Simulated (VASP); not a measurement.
**WO₃ (space group Cmcm): computed properties**

Computed with LDA (Ceperley-Alder, Perdew-Zunger), VASP's LDA PAW potentials (set 64) (plane waves; VASP).

```json
{
 "space_group": "Cmcm (63)",
 "cell": "a = 5.402 Å, b = 5.421 Å, c = 7.481 Å, α = β = γ = 90.00°",
 "volume_per_atom": "13.69 Å³/atom",
 "band gap (over mesh and band path)": "1.03 eV",
 "smallest direct gap (over mesh and band path)": "1.11 eV",
 "band_edge_character": "indirect, Y to Γ",
 "density": "7.03 g/cm³",
 "optical Γ-point spectrum": "34i, 63, 82, 240, 247, 249, 249, 258, 276, 276, 277, 282, 315, 318, 412, 627, 687, 697, 743, 748, 1009 cm⁻¹"
}
```

WO3 is taken in the orthorhombic space group Cmcm (No. 63), Pearson symbol oS16. Cell: a = 5.4015 Å, b = 5.4212 Å, c = 7.4807 Å, α = β = γ = 90.00°. W on 4c sees 2 O at 1.795 Å and 2 O at 1.890 Å and 2 O at 2.040 Å. O1 on 4b is surrounded by 2 W at 1.890 Å (linear). O2 on 8g is surrounded by 1 W at 1.795 Å and 1 W at 2.040 Å (linear). (Neighbours: up to the widest gap in distance over summed covalent radii, below 1.35, at either atom; cation-cation and far metal-metal contacts left out.)
(The calculation used a cell of 8 atoms; values per cell refer to that cell.)

Unless said otherwise, spin-orbit coupling is left out, though it shifts the bands of the heavy elements here.

The structure comes from a computed database's WO3 entry (Cmcm); how it stands against other phases isn't given here. It was relaxed first, which changed the volume by -5 %. Symmetry was kept in the relaxation. The imaginary mode at Γ (34i cm⁻¹) shows that the structure isn't a minimum at this level: a distortion along that mode would lower the energy, and it wasn't followed.
